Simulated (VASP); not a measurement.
# Cu2Te (antifluorite), PBE relaxation of cell and atoms: the unnamed code's output and VASP's

Start cell

```xyz
3
Lattice="0.0000 3.2208 3.2208 3.2208 0.0000 3.2208 3.2208 3.2208 0.0000" Properties=species:S:1:pos:R:3 pbc="T T T"
Te    0.0000    0.0000    0.0000
Cu    1.6104    1.6104    1.6104
Cu    4.8312    4.8312    4.8312
```

The unnamed code printed

```
basis re-selected at this cell: Δ(F+E_penalty+E_count) = +4.037e-3 eV, ΔP = +0.018 GPa vs the last step (what re-selecting the basis moved, of the pressure what is left beyond the Pulay correction that the steps carried, after the strain that the cell walked since its last selection, with what the two solves' SCF thresholds leave and, on support functions, any second-order correction that the steps lacked; it is no measure of the basis error at this ecutwfc). The dense FFT grid was sized anew with the basis: this SCF ran on 30×30×30 points, the steps before it on 32×32×32, so part of this shift can come from that change (see relax.cell in the input reference). This SCF's stress stands 6.83e-3 GPa from its target on what of the cell is left free (relax.cell.stress_tol is 5.00e-2 GPa) and its largest allowed force component is 3.01e-17 eV/Å (relax.f_tol is 5.00e-3 eV/Å): within both
SCF converged after 7 iterations
Free energy (F): -20229.917867 eV
Harris-Foulkes:  -20229.917867 eV  (|F-HF|=3.64e-12)
Internal energy: -20229.917291 eV  (E = F + TS)
E sigma→0 (E₀):  -20229.917579 eV
Entropy (-TS):   -0.000576 eV (-0.192 meV/atom)
Fermi energy:    12.382904 eV
--- Per-component energies (eV) ---
  E_band       = -1111.964765
  E_kinetic    = 781.767706
  E_local      = -11092.856284  (includes V_loc(G=0)·N_el)
  E_nonlocal   = 491.581849
  E_hartree    = 5179.913129
  E_xc         = -300.280378
  E_vxc        = -331.212704  (∫ρ·V_xc dr)
  E_paw        = -8008.524551  (= ΣΔE_a)
  E_vpaw       = -1321.072013  (= ΣTr[D̂ρ^β])
  E_aug_tail   = 0.000433  (compensation charges beyond the density's cutoff)
  E_ewald      = -7281.519194
  E_smearing   = -0.000576  (= −TS)
  E_closure    = 0.000000  (closes the sum)
  Σ components = -20229.917867   (vs F -20229.917867, Δ=0.00e0)
--- Forces (eV/Å), atoms counted from 1 ---
  atom   1  Te     0.00000000     0.00000000     0.00000000
  atom   2  Cu    -0.00000000    -0.00000000    -0.00000000
  atom   3  Cu     0.00000000     0.00000000    -0.00000000
  max |Σ_I F_I| component: 3.70e-17 eV/Å
--- Stress (GPa, compression-positive) ---
        0.006829      -0.000000       0.000000
       -0.000000       0.006829      -0.000000
        0.000000      -0.000000       0.006829
  P = ⅓ Tr σ = 0.0068 GPa (0.068 kbar)
--- Relaxed structure (4 steps of the walk, 4 accepted, 1 SCFs on fresh bases) ---
  F+E_penalty+E_count = -20229.91786712 eV   max|allowed force component| = 3.007e-17 eV/Å   (the final SCF, on the basis selected at the relaxed cell)
  cell:  # Å, volume = 58.8887 Å³
    - [-9.713052639984858e-35, 3.087929431980366, 3.087929431980366]
    - [3.087929431980366, 2.5476857187254434e-35, 3.087929431980366]
    - [3.087929431980366, 3.087929431980366, 5.397909747348766e-34]
  atoms:
    - { symbol: Te, position: [2.6368792196949987e-35, -3.7373091302763765e-35, -1.0796670820798424e-35] }
    - { symbol: Cu, position: [0.25, 0.25, 0.25] }
    - { symbol: Cu, position: [0.7500000000000001, 0.7500000000000001, 0.7500000000000001] }
```

Each program uses its own PAW datasets. VASP's cell holds 28 valence electrons and the unnamed code's 54.

**Question.** What does VASP give for the same cell and level of theory?

**Answer.** relaxed cell vector lengths 4.369, 4.369, 4.369 Å; relaxed cell volume 58.98 Å³.

From OUTCAR

```
k-points           NKPTS =     16   k-points in BZ     NKDIM =     16   number of bands    NBANDS=     21

   NELECT =      28.0000    total number of electrons

   dimension x,y,z NGX =    36 NGY =   36 NGZ =   36
   dimension x,y,z NGXF=    72 NGYF=   72 NGZF=   72

  energy-cutoff  :      600.00
  volume of cell :       58.98
      direct lattice vectors                 reciprocal lattice vectors
     0.000000000  3.089602695  3.089602695    -0.161833106  0.161833106  0.161833106
     3.089602695  0.000000000  3.089602695     0.161833106 -0.161833106  0.161833106
     3.089602695  3.089602695  0.000000000     0.161833106  0.161833106 -0.161833106

 k-points in reciprocal lattice and weights: KPOINTS created by Atomic Simulation Env
   0.00000000  0.00000000  0.00000000       0.005
   0.16666667  0.00000000  0.00000000       0.037
   0.33333333  0.00000000  0.00000000       0.037
   0.50000000  0.00000000  0.00000000       0.019
   0.16666667  0.16666667  0.00000000       0.028
   0.33333333  0.16666667  0.00000000       0.111
   0.50000000  0.16666667  0.00000000       0.111
  -0.33333333  0.16666667  0.00000000       0.111
   ...

 E-fermi :   7.0855

 k-point     1 :       0.0000    0.0000    0.0000
  band No.  band energies     occupation
      1      -6.3797      2.00000
      2       2.2690      2.00000
      3       2.2690      2.00000
      4       2.2690      2.00000
      5       3.4872      2.00000
      6       3.4872      2.00000
      7       4.3658      2.00000
      8       4.3659      2.00000
      9       4.3659      2.00000
     10       4.6716      2.00000
     11       4.6716      2.00000
     12       6.8980      1.99983
     13       7.1508      0.07348
     14       7.1508      0.07348
     15       7.1508      0.07348
     16       9.4041      0.00000
     17       9.4041      0.00000
     18       9.4041      0.00000
     19      11.3072      0.00000
     20      14.7656      0.00000
     21      14.7656      0.00000

 k-point     2 :       0.1667    0.0000    0.0000
  band No.  band energies     occupation
      1      -6.1909      2.00000
      2       1.8123      2.00000
      3       2.3077      2.00000
      4       2.3077      2.00000
      5       3.5461      2.00000
      6       3.5461      2.00000
      7       4.2772      2.00000
      8       4.3117      2.00000
      9       4.3117      2.00000
     10       4.5589      2.00000
     11       4.5589      2.00000
     12       5.5214      2.00000
     13       6.8048      2.00000
     14       6.8048      2.00000
     15       7.5769      0.00000
     16       9.8692      0.00000
     17       9.9958      0.00000
     18       9.9958      0.00000
     19      12.7616      0.00000
     20      13.7313      0.00000
     21      13.7313      0.00000

 k-point     3 :       0.3333    0.0000    0.0000
  band No.  band energies     occupation
      1      -5.7477      2.00000
      2       0.7829      2.00000
      3       2.3887      2.00000
      4       2.3887      2.00000
      5       3.7213      2.00000
      6       3.7213      2.00000
      7       4.0928      2.00000
      8       4.1639      2.00000
      9       4.1639      2.00000
     10       4.3040      2.00000
     11       4.3040      2.00000
     12       4.5107      2.00000
     13       6.4240      2.00000
     14       6.4240      2.00000
     15       7.2105      0.00386
     16      10.4393      0.00000
     17      10.4393      0.00000
     18      12.1382      0.00000
     19      12.6068      0.00000
     20      14.2092      0.00000
     21      14.2092      0.00000

 k-point     4 :       0.5000    0.0000    0.0000
  band No.  band energies     occupation
      1      -5.4778      2.00000
      2       0.2121      2.00000
      3       2.4319      2.00000
      4       2.4319      2.00000
      5       3.9190      2.00000
      6       3.9190      2.00000
      7       4.0151      2.00000
      8       4.0671      2.00000
      9       4.0671      2.00000
     10       4.0857      2.00000
     11       4.0857      2.00000
     12       4.1884      2.00000
     13       6.3019      2.00000
     14       6.3019      2.00000
     15       7.0880      0.93721
     16      10.3831      0.00000
     17      10.3831      0.00000
     18      12.3615      0.00000
     19      14.2108      0.00000
     20      16.0608      0.00000
     21      16.0608      0.00000

 ...

  Total        0.0119726      0.0119726      0.0119726      0.0000000      0.0000000     -0.0000000
  in kB        0.3252084      0.3252084      0.3252084      0.0000000      0.0000000     -0.0000000
  external PRESSURE =       0.3252084 kB  Pullay stress =       0.0000000 kB

 POSITION                                       TOTAL-FORCE (eV/Angst)
 -----------------------------------------------------------------------------------
      0.00000      0.00000      0.00000         0.000000      0.000000      0.000000
      1.54480      1.54480      1.54480         0.000000      0.000000     -0.000000
      4.63440      4.63440      4.63440        -0.000000     -0.000000      0.000000
 -----------------------------------------------------------------------------------
    total drift:                                0.000000      0.000000      0.000000

  FREE ENERGIE OF THE ION-ELECTRON SYSTEM (eV)
  ---------------------------------------------------
  free  energy   TOTEN  =       -10.2654451626 eV

  energy  without entropy=      -10.2648247392  energy(sigma->0) =      -10.26513495
```

The PBE relaxation behind this (3 atoms in its input) took 32 s (wall time) on one MPI rank of Intel Xeon Platinum 8488C. Command: `mpirun -np 1 vasp_std`. The host was shared with other jobs.
